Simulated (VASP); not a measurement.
# YbNi3 (Pm-3m) in VASP: notebook

Runs on YbNi3. Level: PBEsol. Tasks: single point.

All numbers are computed with VASP 6.6.1; they aren't measurements. Logs are shortened: lines on timing, memory, paths and dates and some standing lists are left out, and cuts for length are marked.

### Step 1. The crystal as given

It takes space group Pm-3m (No. 221, cubic). Conventional cell: a = 4.014 Å, b = 4.014 Å, c = 4.014 Å, α = 90.00°, β = 90.00°, γ = 90.00°. Around Yb (site symmetry m-3m) lie 12 Ni at 2.84 Å. Ni (site symmetry 4/mmm) has 4 Yb at 2.84 Å and 8 Ni at 2.84 Å as nearest neighbours.

The cell comes from a database or a generator and needn't be the stable form of this composition.

### Step 2. Single point, PBEsol, collinear spin, typed start

File INCAR:

```
ALGO = Normal
EDIFF = 1E-7
ENCUT = 520
GGA = PS
ISIF = 2
ISMEAR = 0
ISPIN = 2
LASPH = T
LCHARG = F
LMAXMIX = 6
LORBIT = 11
LREAL = F
LWAVE = F
MAGMOM = 0 0.8 0.8 0.8
NBANDS = 39
NELM = 150
PREC = Accurate
SIGMA = 0.05
```

File KPOINTS:

```
k-points
0
Gamma
  8 8 8
```

File POSCAR:

```
YbNi3
1.0
    4.0141167871      0.0000000000      0.0000000000
    0.0000000000      4.0141167871      0.0000000000
    0.0000000000      0.0000000000      4.0141167871
Yb Ni
1 3
Direct
    0.0000000000      0.0000000000      0.0000000000
    0.0000000000      0.5000000000      0.5000000000
    0.5000000000      0.5000000000      0.0000000000
    0.5000000000      0.0000000000      0.5000000000
```

Potentials or basis: VASP PAW PBE potentials, release 64 (Yb, Ni).

Launch:

```
$ cat potpaw_PBE.64/Yb/POTCAR potpaw_PBE.64/Ni/POTCAR > POTCAR
$ mpirun -np 1 vasp_std > vasp.out
```

OUTCAR:

```text
EDIFF = 1E-7
   ENCUT = 520
   GGA = PS
   ISIF = 2
   ISMEAR = 0
   ISPIN = 2
   LASPH = T
   LORBIT = 11
   LREAL = F
   NELM = 150
   PREC = Accurate

 ion  position               nearest neighbor table
   1  0.000  0.000  0.000-   2 2.84   3 2.84   4 2.84   2 2.84   4 2.84   2 2.84   3 2.84   2 2.84
                             3 2.84   4 2.84   4 2.84   3 2.84
   2  0.000  0.500  0.500-   1 2.84   3 2.84   4 2.84   1 2.84   3 2.84   1 2.84   4 2.84   1 2.84
                             3 2.84   4 2.84   3 2.84   4 2.84
   3  0.500  0.500  0.000-   1 2.84   2 2.84   4 2.84   2 2.84   4 2.84   1 2.84   4 2.84   4 2.84
                             1 2.84   2 2.84   2 2.84   1 2.84
   4  0.500  0.000  0.500-   1 2.84   2 2.84   3 2.84   1 2.84   3 2.84   2 2.84   3 2.84   3 2.84
                             1 2.84   2 2.84   1 2.84   2 2.84

  LATTYP: Found a simple cubic cell.
 ALAT       =     4.0141167871

  Lattice vectors:

 A1 = (   4.0141167871,   0.0000000000,   0.0000000000)
 A2 = (   0.0000000000,   4.0141167871,   0.0000000000)
 A3 = (   0.0000000000,   0.0000000000,   4.0141167871)

Analysis of symmetry for initial positions (statically):
=====================================================================
 Subroutine PRICEL returns:
 Original cell was already a primitive cell.

 Routine SETGRP: Setting up the symmetry group for a
 simple cubic supercell.

 Subroutine GETGRP returns: Found 48 space group operations
 (whereof 48 operations were pure point group operations)
 out of a pool of 48 trial point group operations.

The static configuration has the point symmetry O_h .

Analysis of symmetry for dynamics (positions and initial velocities):
=====================================================================
 Subroutine PRICEL returns:
 Original cell was already a primitive cell.

 Routine SETGRP: Setting up the symmetry group for a
 simple cubic supercell.

 Subroutine GETGRP returns: Found 48 space group operations
 (whereof 48 operations were pure point group operations)
 out of a pool of 48 trial point group operations.

The dynamic configuration has the point symmetry O_h .

Analysis of structural, dynamic, and magnetic symmetry:
=====================================================================
 Subroutine PRICEL returns:
 Original cell was already a primitive cell.

 Routine SETGRP: Setting up the symmetry group for a
 simple cubic supercell.

 Subroutine GETGRP returns: Found 48 space group operations
 (whereof 48 operations were pure point group operations)
 out of a pool of 48 trial point group operations.

The overall configuration has the point symmetry O_h .

 Subroutine INISYM returns: Found 48 space group operations
 (whereof 48 operations are pure point group operations),
 and found     1 'primitive' translations

----------------------------------------------------------------------------------------

                                     Primitive cell

  volume of cell :      64.6800

  direct lattice vectors                    reciprocal lattice vectors
     4.014116787  0.000000000  0.000000000     0.249120804  0.000000000  0.000000000
     0.000000000  4.014116787  0.000000000     0.000000000  0.249120804  0.000000000
     0.000000000  0.000000000  4.014116787     0.000000000  0.000000000  0.249120804

  length of vectors
     4.014116787  4.014116787  4.014116787     0.249120804  0.249120804  0.249120804

  position of ions in fractional coordinates (direct lattice)
     0.000000000  0.000000000  0.000000000
     0.000000000  0.500000000  0.500000000
     0.500000000  0.500000000  0.000000000
     0.500000000  0.000000000  0.500000000

  ion indices of the primitive-cell ions
   primitive index   ion index
                 1           1
                 2           2
                 3           3
                 4           4

----------------------------------------------------------------------------------------

 KPOINTS: k-points

Automatic generation of k-mesh.
[... 25 lines left out ...]
  0.250000  0.000000  0.000000      6.000000
  0.375000  0.000000  0.000000      6.000000
  0.500000  0.000000  0.000000      3.000000
  0.125000  0.125000  0.000000     12.000000
[... 16 lines left out ...]
  0.375000  0.375000  0.125000     24.000000
  0.500000  0.375000  0.125000     24.000000
 [... further k-points ...]
   k-points           NKPTS =     35   k-points in BZ     NKDIM =     35   number of bands    NBANDS=     39
   number of dos      NEDOS =    301   number of ions     NIONS =      4
   total plane-waves  NPLWV =  27000
   dimension x,y,z NGX =    30 NGY =   30 NGZ =   30
   dimension x,y,z NGXF=    60 NGYF=   60 NGZF=   60
   ions per type =               1   3
   NGX,Y,Z   is equivalent  to a cutoff of  12.42, 12.42, 12.42 a.u.
   NGXF,Y,Z  is equivalent  to a cutoff of  24.85, 24.85, 24.85 a.u.
 SYSTEM =  unknown system
   PREC   = accura    normal or accurate (medium, high low for compatibility)
   ISTART =      0    job   : 0-new  1-cont  2-samecut
   ICHARG =      2    charge: 1-file 2-atom 10-const
   ISPIN  =      2    spin polarized calculation?
   LNONCOLLINEAR =      F non collinear calculations
   LSORBIT =      F    spin-orbit coupling
   LASPH  =      T    aspherical Exc in radial PAW
   ENCUT  =  520.0 eV  38.22 Ry    6.18 a.u.   7.46  7.46  7.46*2*pi/ulx,y,z
   NELM   =    150;   NELMIN=  2; NELMDL= -5     # of ELM steps
   EDIFF  = 0.1E-06   stopping-criterion for ELM
   LREAL  =      F    real-space projection
   EDIFFG = 0.1E-05   stopping-criterion for IOM
   NSW    =      0    number of steps for IOM
   IBRION =     -1    ionic relax: 0-MD 1-quasi-New 2-CG
   NFREE  =      0    steps in history (QN), initial steepest desc. (CG)
   ISIF   =      2    stress and relaxation
   ISYM   =      2    0-nonsym 1-usesym 2-fastsym
   POTIM  = 0.5000    time-step for ionic-motion
   TEBEG  =    0.0;   TEEND  =   0.0 temperature during run
   PSTRESS=    0.0 pullay stress
   NELECT =      54.0000    total number of electrons
   NUPDOWN=      -1.0000    fix difference up-down
   EMIN   =  10.00;   EMAX   =-10.00  energy-range for DOS
   EFERMI =   0.00;   METHOD = LEGACY
   ISMEAR =     0;   SIGMA  =   0.05  broadening in eV -4-tet -1-fermi 0-gaus
   EFERMI_NEDOS =   21; number of points for ismear=-14 and -15
   IALGO  =     38    algorithm
   IMIX   =      4    mixing-type and parameters
     AMIX     =   0.40;   BMIX     =  1.00
     AMIX_MAG =   1.60;   BMIX_MAG =  1.00
  volume/ion in A,a.u.               =      16.17       109.12
  Fermi-wavevector in a.u.,A,eV,Ry     =   1.541521  2.913052 32.331343  2.376287
  Thomas-Fermi vector in A             =   2.647455
   LORBIT       =     11    0 simple, 1 ext, 2 COOP (PROOUT), +10 PAW based schemes
   GGA     = PS    functional components
   LHFCALC =     F    Hartree Fock is set to
   AEXX    =    0.0000 exact exchange contribution
   IVDW    =     0    specifies the selected vdW correction
   LEPSILON=     F    determine dielectric tensor
   LRPA    =     F    only Hartree local field effects (RPA)
 spin polarized calculation
 Gauss-broadening in eV      SIGMA  =   0.05
  energy-cutoff  :      520.00
  volume of cell :       64.68
 maximum number of plane-waves:      1763
 NGX is ok and might be reduce to    30
   NGX = 15   NGY = 15   NGZ = 15

 number of electron      53.9999952 magnetization      -0.0004194

 number of electron      53.9999952 magnetization       0.0001101

 Free energy of the ion-electron system (eV)
  ---------------------------------------------------
  ext. energy  EPLUGINS =         0.00000000
  ---------------------------------------------------
  free energy    TOTEN  =       -21.74588027 eV

  energy without entropy =      -21.71939577  energy(sigma->0) =      -21.73263802

 E-fermi :   4.5848     XC(G=0): -11.9367

 val. band max:        4.5846239621   @ k =   0.3750   0.1250   0.0000
 cond. band min:       4.5847616128   @ k =   0.3750   0.1250   0.0000
 fundamental gap:      0.0001376506
 Fermi energy:         4.5847551730

 spin component 1

 k-point     1 :       0.0000    0.0000    0.0000
  band No.  band energies     occupation
      1     -46.2971      1.00000
      2     -18.4991      1.00000
      3     -18.4991      1.00000
      4     -18.4991      1.00000
      5      -2.0110      1.00000
      6       1.8111      1.00000
[... 997 lines left out ...]
     38      14.8108      0.00000
     39      16.2123      0.00000

 [... further k-points ...]

 spin component 2

 k-point     1 :       0.0000    0.0000    0.0000
  band No.  band energies     occupation
      1     -46.2970      1.00000
      2     -18.4991      1.00000
      3     -18.4991      1.00000
      4     -18.4991      1.00000
      5      -2.0110      1.00000
      6       1.8111      1.00000
[... 997 lines left out ...]
     38      14.8108      0.00000
     39      16.2123      0.00000

 [... further k-points ...]

------------------------ aborting loop because EDIFF is reached ----------------------------------------

  FORCE on cell =-STRESS in cart. coord.  units (eV):
  Direction    XX          YY          ZZ          XY          YZ          ZX
  --------------------------------------------------------------------------------------
  -------------------------------------------------------------------------------------
  Total       -6.7835902     -6.7835902     -6.7835902     -0.0000000     -0.0000000     -0.0000000
  in kB     -168.0351651   -168.0351651   -168.0351651     -0.0000000     -0.0000000     -0.0000000
  external PRESSURE =    -168.0351651 kB  Pullay stress =       0.0000000 kB

 VOLUME and BASIS-vectors are now :
 -----------------------------------------------------------------------------
  energy-cutoff  :      520.00
  volume of cell :       64.68
      direct lattice vectors                 reciprocal lattice vectors
     4.014116787  0.000000000  0.000000000     0.249120804  0.000000000  0.000000000
     0.000000000  4.014116787  0.000000000     0.000000000  0.249120804  0.000000000
     0.000000000  0.000000000  4.014116787     0.000000000  0.000000000  0.249120804

 POSITION                                       TOTAL-FORCE (eV/Angst)
 -----------------------------------------------------------------------------------
      0.00000      0.00000      0.00000         0.000000      0.000000      0.000000
      0.00000      2.00706      2.00706         0.000000      0.000000      0.000000
      2.00706      2.00706      0.00000         0.000000      0.000000      0.000000
      2.00706      0.00000      2.00706         0.000000      0.000000      0.000000
 -----------------------------------------------------------------------------------
    total drift:                                0.000000      0.000000     -0.000000

  FREE ENERGIE OF THE ION-ELECTRON SYSTEM (eV)
  ---------------------------------------------------
  free  energy   TOTEN  =       -21.7458802726 eV

  energy  without entropy=      -21.7193957676  energy(sigma->0) =      -21.73263802

 total charge

# of ion       s       p       d       f       tot
--------------------------------------------------
    1        2.206   6.067   0.548  13.406  22.227
    2        0.441   0.269   8.350   0.000   9.060
    3        0.441   0.269   8.350   0.000   9.060
    4        0.441   0.269   8.350   0.000   9.060
--------------------------------------------------
tot          3.528   6.872  25.598  13.406  49.405

 magnetization (x)

# of ion       s       p       d       f       tot
--------------------------------------------------
    1        0.000   0.000   0.000   0.001   0.001
    2        0.000   0.000  -0.000   0.000  -0.000
    3        0.000   0.000  -0.000   0.000  -0.000
    4        0.000   0.000  -0.000   0.000  -0.000
--------------------------------------------------
tot          0.000   0.000  -0.000   0.001   0.000
```

Run time: 7.4 min. Hardware: 1 thread of Intel Xeon Platinum 8488C (Sapphire Rapids), shared host; peak memory 0.3 GiB.

Results:

* Free energy: -21.7459 eV
* Pressure: -16.8 GPa
* Band gap on the k mesh: none (metal or under the smearing width)
* Net moment: 0.00 μB per cell
* Valence electrons inside the program's atomic spheres: Yb 22.23; Ni 9.06

Levels at points of the mesh, in eV from the Fermi level:
Spin up:
| k point | band 25 | band 26 | band 27 | band 28 | band 29 | band 30 |
| --- | --- | --- | --- | --- | --- | --- |
| (0.00, 0.00, 0.00) | 0.08 | 0.08 | 0.08 | 3.05 | 3.05 | 3.10 |
| (0.50, 0.00, 0.00) | -0.11 | -0.11 | -0.01 | 0.08 | 2.53 | 2.53 |
| (0.50, 0.50, 0.00) | -0.17 | -0.14 | -0.14 | 0.04 | 1.12 | 1.12 |
| (0.50, 0.50, 0.50) | -0.04 | -0.04 | 0.53 | 1.53 | 1.53 | 1.53 |
Spin down:
| k point | band 24 | band 25 | band 26 | band 27 | band 28 | band 29 | band 30 | band 31 |
| --- | --- | --- | --- | --- | --- | --- | --- | --- |
| (0.00, 0.00, 0.00) | -0.07 | 0.08 | 0.08 | 0.08 | 3.05 | 3.05 | 3.10 | 3.10 |
| (0.50, 0.00, 0.00) | -0.11 | -0.11 | -0.11 | -0.01 | 0.08 | 2.53 | 2.53 | 2.84 |
| (0.50, 0.50, 0.00) | -0.20 | -0.17 | -0.14 | -0.14 | 0.04 | 1.12 | 1.12 | 3.57 |
| (0.50, 0.50, 0.50) | -0.04 | -0.04 | -0.04 | 0.53 | 1.53 | 1.53 | 1.53 | 1.83 |

Caveat: so large a pressure means that the cell lies far from this level's equilibrium, or that cutoff or potentials fall short; the potentials were made for another functional, which shifts forces and pressure; spin-orbit coupling is left out, which moves the levels of the heavy elements; without U or exact exchange the f levels are misplaced, which can shift volumes. The state reached can hang on the start; a lower one may exist.

(Continued in part 2 of 2.)
